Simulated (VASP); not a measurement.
# 1T-TiS2 monolayer and its bilayer, part 2 of 5

Aim: relax 1T-TiS2 monolayer, place its levels against the vacuum, then find how two sheets stack and bind.

VASP 6.6.1; PBE with D3(BJ), no spin polarisation; plane waves and PAW (Ti, S).

So far. Step 2 (Relaxing the monolayer): The run ended after 9 ionic steps, 0.101 eV below its first step, once forces and stress met EDIFFG = -0.015. Step 3 (A second relaxation): The start already met the threshold, so nothing moved.

**4. Potential and states of the slab**

A static run writes the electrostatic potential without exchange and correlation (LVHAR), which is flat in the vacuum and gives the level to count from. The dipole correction cancels the field that unlike faces would set up across the vacuum.

INCAR

```
SYSTEM = TiS2
PREC = Normal
ENCUT = 350
EDIFF = 1E-06
NELM = 120
ISMEAR = 0
SIGMA = 0.03
LREAL = .FALSE.
ALGO = Fast
GGA = PE
IVDW = 12
NBANDS = 14
LASPH = .TRUE.
LORBIT = 11
LWAVE = .FALSE.
LCHARG = .TRUE.
IDIPOL = 3
LDIPOL = .TRUE.
DIPOL = 0.5 0.5 0.5
LVHAR = .TRUE.
LVACPOTAV = .TRUE.
NEDOS = 1500
LELF = .TRUE.
```

POSCAR

```
TiS2
1.0
    3.3581736348      0.0000000000      0.0000000000
   -1.6790868174      2.9082636780      0.0000000000
    0.0000000000      0.0000000000     22.0000000000
Ti S
1 2
Direct
    0.0000000000      0.0000000000      0.5000000000
    0.3333333333      0.6666666667      0.4347139655
    0.6666666667      0.3333333333      0.5652860345
```

KPOINTS

```
Automatic mesh
0
Gamma
12 12 1
0 0 0
```

KPOINTS_OPT

```
Line mode
14
Line-mode
Reciprocal
  0.00000000   0.00000000   0.00000000 GAMMA
  0.50000000   0.00000000   0.00000000 M

  0.50000000   0.00000000   0.00000000 M
  0.33333333   0.33333333   0.00000000 K

  0.33333333   0.33333333   0.00000000 K
  0.00000000   0.00000000   0.00000000 GAMMA
```

PAW data sets: Ti and S (PBE family, release 64).

On the command line:

```bash
$ mpirun -np 4 vasp_std
```

Output:

```text
[banner, memory and clock lines left out]
running    4 mpi-ranks, on    1 nodes
 distrk:  each k-point on    4 cores,    1 groups
 distr:  one band on    1 cores,    4 groups

 POSCAR found type information on POSCAR TiS
 POSCAR found :  2 types and       3 ions
 LDA part: xc-table for (Slater+PW92), standard interpolation
|                                                                             |
|           W    W    AA    RRRRR   N    N  II  N    N   GGGG   !!!           |
|           W    W   A  A   R    R  NN   N  II  NN   N  G    G  !!!           |
|           W    W  A    A  R    R  N N  N  II  N N  N  G       !!!           |
|           W WW W  AAAAAA  RRRRR   N  N N  II  N  N N  G  GGG   !            |
|           WW  WW  A    A  R   R   N   NN  II  N   NN  G    G                |
|           W    W  A    A  R    R  N    N  II  N    N   GGGG   !!!           |
|                                                                             |
|     The number of bands has been changed from the values supplied in        |
|     The orbitals not found in the WAVECAR file will be initialized with     |
|     random numbers, which is usually adequate. For correlated               |
|     calculations, however, you should redo the groundstate calculation.     |
|     I found NBANDS = 14. Now, NBANDS = 16.                                  |
|                                                                             |

 POSCAR, INCAR and KPOINTS ok, starting setup
 FFT: planning ... GRIDC
 FFT: planning ... GRID_SOFT
 FFT: planning ... GRID
 WAVECAR not read
 entering main loop
       N       E                     dE             d eps       ncg     rms          rms(c)
DAV:   1     0.104612482788E+03    0.10461E+03   -0.40366E+03   608   0.524E+02
DAV:   2    -0.671386234648E+01   -0.11133E+03   -0.10091E+03   872   0.138E+02
DAV:   3    -0.230869990675E+02   -0.16373E+02   -0.15884E+02   840   0.612E+01
DAV:   4    -0.235236921111E+02   -0.43669E+00   -0.43620E+00   776   0.123E+01
DAV:   5    -0.235350670698E+02   -0.11375E-01   -0.11374E-01   920   0.200E+00    0.183E+01
RMM:   6    -0.206254785260E+02    0.29096E+01   -0.10856E+01   676   0.198E+01    0.781E+00
RMM:   7    -0.203171220077E+02    0.30836E+00   -0.15761E+00   630   0.755E+00    0.815E+00
RMM:   8    -0.199604898162E+02    0.35663E+00   -0.22807E+00   685   0.925E+00    0.415E+00
RMM:   9    -0.198216224461E+02    0.13887E+00   -0.43308E-01   686   0.461E+00    0.205E+00
RMM:  10    -0.197555719459E+02    0.66051E-01   -0.55618E-02   712   0.164E+00    0.310E-01
RMM:  11    -0.197562911962E+02   -0.71925E-03   -0.15663E-02   759   0.667E-01    0.240E-01
RMM:  12    -0.197565290965E+02   -0.23790E-03   -0.14995E-03   786   0.287E-01    0.229E-01
RMM:  13    -0.197565569289E+02   -0.27832E-04   -0.43754E-04   794   0.127E-01    0.198E-01
RMM:  14    -0.197566748011E+02   -0.11787E-03   -0.14748E-03   720   0.230E-01    0.226E-01
RMM:  15    -0.197566184560E+02    0.56345E-04   -0.20790E-04   746   0.909E-02    0.190E-01
RMM:  16    -0.197566186159E+02   -0.15988E-06   -0.37072E-05   811   0.406E-02    0.191E-01
RMM:  17    -0.197567744700E+02   -0.15585E-03   -0.65356E-05   728   0.453E-02    0.229E-01
RMM:  18    -0.197570861471E+02   -0.31168E-03   -0.28004E-03  1111   0.189E-01    0.338E-01
RMM:  19    -0.197569873210E+02    0.98826E-04   -0.45513E-05   734   0.426E-02    0.283E-01
RMM:  20    -0.197570193966E+02   -0.32076E-04   -0.72633E-05   862   0.478E-02    0.209E-01
RMM:  21    -0.197569532262E+02    0.66170E-04   -0.11308E-04   840   0.530E-02    0.108E-01
RMM:  22    -0.197569551106E+02   -0.18844E-05   -0.13951E-04   811   0.508E-02    0.314E-02
RMM:  23    -0.197569843780E+02   -0.29267E-04   -0.82883E-06   704   0.186E-02    0.115E-02
RMM:  24    -0.197569996408E+02   -0.15263E-04   -0.48462E-06   698   0.115E-02    0.145E-02
RMM:  25    -0.197570049751E+02   -0.53344E-05   -0.65530E-07   533   0.540E-03    0.128E-02
RMM:  26    -0.197570058840E+02   -0.90884E-06   -0.10361E-07   471   0.213E-03
|                                                                             |
|           W    W    AA    RRRRR   N    N  II  N    N   GGGG   !!!           |
|           W    W   A  A   R    R  NN   N  II  NN   N  G    G  !!!           |
|           W    W  A    A  R    R  N N  N  II  N N  N  G       !!!           |
|           W WW W  AAAAAA  RRRRR   N  N N  II  N  N N  G  GGG   !            |
|           WW  WW  A    A  R   R   N   NN  II  N   NN  G    G                |
|           W    W  A    A  R    R  N    N  II  N    N   GGGG   !!!           |
|                                                                             |
|     Did not find any points to average over, which means that no vacuum     |
|     field-free region was found. Please increase the size of  your cell     |
|     in the dimension of the dipole correction to obtain accurate            |
|     workfunction values.                                                    |
|                                                                             |

   1 F= -.20595211E+02 E0= -.20594995E+02  d E =-.432762E-03
 Start KPOINTS_OPT (optional k-point list driver)
k-point batch [1-19\42]
       N       E                     dE             ncg
DAV:   1    -0.600676658838E+03   -0.58685E+04      616
DAV:   2    -0.226701186376E+04   -0.16663E+04      792
DAV:   3    -0.251633960745E+04   -0.24933E+03      784
DAV:   4    -0.252335624052E+04   -0.70166E+01      776
DAV:   5    -0.252352082332E+04   -0.16458E+00      832
DAV:   6    -0.252352728212E+04   -0.64588E-02      824
DAV:   7    -0.252352754047E+04   -0.25835E-03      872
DAV:   8    -0.252352755156E+04   -0.11097E-04      776
DAV:   9    -0.252352755216E+04   -0.60148E-06      648
[...]
k-point batch [39-42\42]
       N       E                     dE             ncg
DAV:   1     0.594927696713E+04   -0.25647E+03      128
DAV:   2     0.566333288841E+04   -0.28594E+03      184
DAV:   3     0.562187759057E+04   -0.41455E+02      152
DAV:   4     0.562033018537E+04   -0.15474E+01      128
DAV:   5     0.562027064639E+04   -0.59539E-01      168
DAV:   6     0.562026831920E+04   -0.23272E-02      168
DAV:   7     0.562026828705E+04   -0.32151E-04      176
DAV:   8     0.562026828676E+04   -0.28869E-06      136
```

Run time: 8.8 s. Hardware: 4 MPI ranks of Intel Xeon 6975P-C (Granite Rapids), shared host; peak memory 0.63 GiB; 33 s of CPU time.

From OUTCAR (step 4):

```text
The static configuration has the point symmetry D_3d.

 Found     19 irreducible k-points:

   k-points           NKPTS =     19   k-points in BZ     NKDIM =     19   number of bands    NBANDS=     16

   NELECT =      16.0000    total number of electrons

 E-fermi :  -3.1944

 k-point     1 :       0.0000    0.0000    0.0000
  band No.  band energies     occupation
    ...
      2     -15.6526      2.00000
      3      -7.8849      2.00000
      4      -5.8606      2.00000
      5      -5.8606      2.00000
      6      -4.6863      2.00000
      7      -3.0177      0.00000
      8      -3.0177      0.00000
      9      -2.7225      0.00000
     10      -2.7225      0.00000
     11      -2.1794      0.00000
    ...

 k-point     2 :       0.0833   -0.0000    0.0000
  band No.  band energies     occupation
    ...
      4      -6.1483      2.00000
      5      -5.8321      2.00000
      6      -4.4607      2.00000
      7      -3.7784      2.00000
      8      -3.4697      2.00000
      9      -2.5482      0.00000
     10      -2.2912      0.00000
     11      -1.9798      0.00000
     12       0.1639      0.00000
     13       0.3963      0.00000
    ...

 Edisp (eV)   -0.83821

  Total      -0.01020    -0.01020     0.00405     0.00000     0.00000     0.00000
  in kB      -0.07609    -0.07609     0.03018     0.00000     0.00000     0.00000
  external pressure =       -0.04 kB  Pullay stress =        0.00 kB

 POSITION                                       TOTAL-FORCE (eV/Angst)
 -----------------------------------------------------------------------------------
      0.00000      0.00000     11.00000         0.000000      0.000000      0.000000
     -0.00000      1.93884      9.56371        -0.000000      0.000000     -0.009895
      1.67909      0.96942     12.43629        -0.000000      0.000000      0.009895
 -----------------------------------------------------------------------------------
    total drift:                                0.000000     -0.000000      0.000000

  FREE ENERGIE OF THE ION-ELECTRON SYSTEM (eV)
  ---------------------------------------------------
  free  energy   TOTEN  =       -20.5952111432 eV

  energy  without entropy=      -20.5947783812  energy(sigma->0) =      -20.59499476

 vacuum level on the upper side and lower side of the slab         2.542         2.542

[... 9 parts as in an earlier step ...]

[... 5 further parts left out ...]
```

This step gave:

```
electronic cycles                          : 26
Fermi energy                               : -3.194 eV
vacuum levels                              : 2.542, 2.542 eV
work functions of the upper and lower face : 5.736, 5.736 eV
```

The electronic bands at the labelled points (eV, zero at the Fermi level; # counts the bands kept):

```
          point     #3     #4     #5     #6     #7    #8    #9   #10
              Γ  -2.67  -1.49   0.18   0.18   0.47  0.47  1.02  3.66
0.46 of the way  -2.66  -2.54  -1.05  -1.05   0.40  1.51  1.69  2.90
              M  -2.93  -2.69  -1.96  -1.27  -0.01  1.55  1.98  3.64
0.54 of the way  -3.03  -2.83  -2.43  -2.08   0.81  1.63  1.80  3.07
              K  -4.06  -2.71  -2.46  -2.46   1.25  1.63  1.63  3.27
0.46 of the way  -3.34  -2.48  -2.18  -1.21   0.81  1.33  1.89  2.80
              Γ  -2.67  -1.49   0.18   0.18   0.47  0.47  1.02  3.66
```

Of the projections kept (Ti, S), the largest for each band there; the rest of the weight can lie on other orbitals:

```
point       #3       #4      #5      #6       #7       #8       #9      #10
    Γ  Ti 0.62   S 0.92  S 0.92  S 0.92  Ti 0.99  Ti 0.99  Ti 0.90  Ti 0.58
    M   S 0.51  Ti 0.55  S 0.80  S 0.79  Ti 0.88  Ti 1.00  Ti 0.96  Ti 0.69
    K   S 0.59   S 0.72  S 0.61  S 0.61  Ti 0.97  Ti 0.89  Ti 0.89  Ti 0.83
    Γ  Ti 0.62   S 0.92  S 0.92  S 0.92  Ti 0.99  Ti 0.99  Ti 0.90  Ti 0.58
```

Zero at the Fermi level. Planar average of the electrostatic potential against height:

height (Å), planar average of the electrostatic potential (eV) and a bar from the least value:
```
        0        5.7 ##############################
        1        5.7 ##############################
        2        5.7 ##############################
        3        5.7 ##############################
        4        5.7 ##############################
        5        5.7 ##############################
        6        5.7 ##############################
        7        5.7 ##############################
        8        5.4 #############################
        9       -2.5 #############
       10       -8.5 
       11       -4.0 ##########
       12       -8.5 
       13       -2.5 #############
       14        5.4 #############################
       15        5.7 ##############################
       16        5.7 ##############################
       17        5.7 ##############################
       18        5.7 ##############################
       19        5.7 ##############################
       20        5.7 ##############################
       21        5.7 ##############################
```

Density of states in the PAW spheres, an atom over height of the layer and energy from the Fermi level.

Values in states/eV, 22 rows by 3 columns, each cell a mean:
```
0.10 1.27 0.10
0.04 0.38 0.04
0.08 0.12 0.08
0.21 0.20 0.21
0.62 0.46 0.62
0.60 0.52 0.60
0.54 0.44 0.54
0.62 0.97 0.62
1.08 2.06 1.08
0.50 0.79 0.50
0.31 0.50 0.31
0.57 0.80 0.57
0.66 0.94 0.66
0.28 0.44 0.28
0.14 0.23 0.14
0.01 0.02 0.01
0.00 0.00 0.00
0.00 0.00 0.00
0.00 0.00 0.00
0.00 0.00 0.00
0.00 0.00 0.00
0.00 0.00 0.00
```
Columns: height of the layer (Å) from 9.6 to 12.4; rows upwards: energy from the Fermi level (eV) from -7.9 to 0.5.

ELF in the ca plane at fractional y = 0.000, with atoms of Ti within 0.2 Å of it. It is the smooth field of the valence electrons, not physical close to the nuclei.

Ten even steps from '0' (0.00) to '9' (0.80), each cell a mean:
```
00000000000000000001110000011100000000000000
00000000000000000124543100345431000000000000
00000000000000002468886212688864200000000000
00000000000000013689998424899997420200000000
00000000000003024799998535899997420000000000
00000000000000012579997313799985310000000000
00000000000000001246764101467642100000000000
00000000000000000012321000123210000000000000
00000000000000000000100000001000000000000000
```
Columns run along c (16.0 Å, from fractional 0.10 to 0.83 of the cell), rows up along a (3.4 Å). Atoms in or near the plane, at fractional coordinates: Ti at (0.50, 0.00).

Valence density in the ca plane at fractional y = 0.000, with atoms of Ti within 0.2 Å of it. It is the smooth field of the valence electrons, not physical close to the nuclei.

Ten even steps from '0' (0.0 e/Å³) to '9' (1.0 e/Å³), each cell a mean:
```
00000000000000000000112686211000000000000000
00000000000000000001122333221100000000000000
00000000000000000012332212233210000000000000
00000000000000000013443112344310000000000000
00000000000000000023443112344310000000000000
00000000000000000012332111233210000000000000
00000000000000000001222222222100000000000000
00000000000000000000112565211000000000000000
00000000000000000000012797210000000000000000
```
Columns run along c (16.0 Å, from fractional 0.10 to 0.83 of the cell), rows up along a (3.4 Å). Atoms in or near the plane, at fractional coordinates: Ti at (0.50, 0.00).

The map of layer states is cut here 0.5 eV above the Fermi level, so it leaves out the states above that.

The vacuum level lies 5.74 eV above the Fermi level at the upper face; both faces agree, as the slab has next to no dipole.

The program found no field-free point at its default tolerance, but its printed level agrees with the flat part of the planar average.

On this mesh the fine structure of the density of states is sampling noise, and high empty states may be cut by the number of bands.

**5. The slab in a field, field -0.1**

A field across the slab, with the atoms held, gives the electronic response: the dipole changes linearly with the field, and the energy has a linear term from the slab's own dipole and a quadratic one from its polarisability.

INCAR: that of step 4 with these lines changed.

```diff
@@ -15,3 +15,4 @@
 LWAVE = .FALSE.
-LCHARG = .TRUE.
+LCHARG = .FALSE.
+KPAR = 4
 IDIPOL = 3
@@ -19,5 +20,2 @@
 DIPOL = 0.5 0.5 0.5
-LVHAR = .TRUE.
-LVACPOTAV = .TRUE.
-NEDOS = 1500
-LELF = .TRUE.
+EFIELD = -0.1
```

POSCAR is that of step 4.

KPOINTS is that of step 4.

On the command line:

```bash
$ mpirun -np 4 vasp_std
```

Output:

```text
[... set-up lines as in an earlier step ...]
 entering main loop
       N       E                     dE             d eps       ncg     rms          rms(c)
DAV:   1     0.112216542469E+03    0.11222E+03   -0.40904E+03   532   0.598E+02
DAV:   2    -0.643941872255E+01   -0.11866E+03   -0.11025E+03   842   0.156E+02
DAV:   3    -0.230565429086E+02   -0.16617E+02   -0.16277E+02   698   0.701E+01
DAV:   4    -0.235289040956E+02   -0.47236E+00   -0.47197E+00   688   0.141E+01
DAV:   5    -0.235420145211E+02   -0.13110E-01   -0.13109E-01   754   0.235E+00    0.183E+01
RMM:   6    -0.205808838442E+02    0.29611E+01   -0.12024E+01   570   0.238E+01    0.731E+00
RMM:   7    -0.202740327176E+02    0.30685E+00   -0.17968E+00   542   0.944E+00    0.816E+00
RMM:   8    -0.199696450144E+02    0.30439E+00   -0.26312E+00   573   0.112E+01    0.429E+00
RMM:   9    -0.198279192785E+02    0.14173E+00   -0.53148E-01   566   0.580E+00    0.213E+00
RMM:  10    -0.197556408101E+02    0.72278E-01   -0.62264E-02   613   0.196E+00    0.401E-01
RMM:  11    -0.197570443295E+02   -0.14035E-02   -0.20084E-02   619   0.806E-01    0.203E-01
RMM:  12    -0.197576136262E+02   -0.56930E-03   -0.39546E-03   623   0.386E-01    0.192E-01
RMM:  13    -0.197573851885E+02    0.22844E-03   -0.14456E-03   623   0.268E-01    0.314E-02
RMM:  14    -0.197575652172E+02   -0.18003E-03   -0.20016E-04   651   0.105E-01    0.544E-02
RMM:  15    -0.197580848112E+02   -0.51959E-03   -0.24771E-04   622   0.971E-02    0.761E-02
RMM:  16    -0.197580006983E+02    0.84113E-04   -0.63249E-05   583   0.570E-02    0.172E-02
RMM:  17    -0.197582168356E+02   -0.21614E-03   -0.43431E-05   596   0.319E-02    0.407E-02
RMM:  18    -0.197582639960E+02   -0.47160E-04   -0.30093E-05   632   0.325E-02    0.125E-02
RMM:  19    -0.197582785971E+02   -0.14601E-04   -0.33834E-06   530   0.105E-02    0.110E-02
RMM:  20    -0.197582900147E+02   -0.11418E-04   -0.23665E-06   509   0.842E-03    0.417E-03
RMM:  21    -0.197583117053E+02   -0.21691E-04   -0.88864E-07   430   0.514E-03    0.169E-03
RMM:  22    -0.197583151332E+02   -0.34279E-05   -0.35008E-07   367   0.366E-03    0.177E-03
RMM:  23    -0.197583185453E+02   -0.34121E-05   -0.16914E-07   328   0.280E-03    0.804E-04
RMM:  24    -0.197583189321E+02   -0.38680E-06   -0.50831E-08   250   0.156E-03
   1 F= -.20596524E+02 E0= -.20596308E+02  d E =-.432807E-03
```

Wall time 6.2 s (4 MPI ranks); peak memory 0.72 GiB; 22 s of CPU time.

Parts of OUTCAR (step 5):

```text
   NELECT =      16.0000    total number of electrons

 dipolmoment           0.000000      0.000000     -0.026231 electrons x Angstroem

 E-fermi :  -3.1950

 k-point     1 :       0.0000    0.0000    0.0000
  band No.  band energies     occupation
    ...
      2     -15.6531      2.00000
      3      -7.8854      2.00000
      4      -5.8613      2.00000
      5      -5.8613      2.00000
      6      -4.6868      2.00000
      7      -3.0183      0.00000
      8      -3.0183      0.00000
      9      -2.7232      0.00000
     10      -2.7232      0.00000
     11      -2.1801      0.00000
    ...

 Edisp (eV)   -0.83821

  Total      -0.00661    -0.00661     0.01038     0.00000     0.00000     0.00000
  in kB      -0.04925    -0.04925     0.07741     0.00000     0.00000     0.00000
  external pressure =       -0.01 kB  Pullay stress =        0.00 kB

 POSITION                                       TOTAL-FORCE (eV/Angst)
 -----------------------------------------------------------------------------------
      0.00000      0.00000     11.00000        -0.000000      0.000000      0.028249
     -0.00000      1.93884      9.56371         0.000000     -0.000000     -0.023953
      1.67909      0.96942     12.43629         0.000000      0.000000     -0.004296
 -----------------------------------------------------------------------------------
    total drift:                                0.000000     -0.000000      0.000173

  FREE ENERGIE OF THE ION-ELECTRON SYSTEM (eV)
  ---------------------------------------------------
  free  energy   TOTEN  =       -20.5965241913 eV

  energy  without entropy=      -20.5960913842  energy(sigma->0) =      -20.59630779

 vacuum level on the upper side and lower side of the slab         3.300         1.670

[... 8 parts as in an earlier step ...]

[... 9 further parts left out ...]
```

Numbers from this step:

* electronic cycles: 24
* energy at zero smearing: -20.60 eV
* Fermi energy: -3.195 eV
* dipole moment: 0, 0, -0.02623 e·Å

VASP counts the dipole in electrons times Å, so a positive number points the physical dipole along −c. A positive EFIELD is likewise a physical field along −c.

Energy at zero smearing: -20.59631 eV.

(Part 2 of 5 ends here.)

[Lines on the potential files, build, host, timing and source positions are cut from VASP's logs without a mark.]

[Logs are printed without paths, hosts, clocks, repeated set-up lines and the standing remarks that a program may print on its own settings, such as how far it seeks lower states.]

[Hosts, paths, dates, database ids (printed as entryN), source tags and the programs' standing remarks are cut or masked in the printed files.]

[Runs that stopped without an error message from VASP are left out.]

[In band tables of VASP the shares of atoms and orbitals are scaled to a sum of 1 inside the atoms' spheres.]
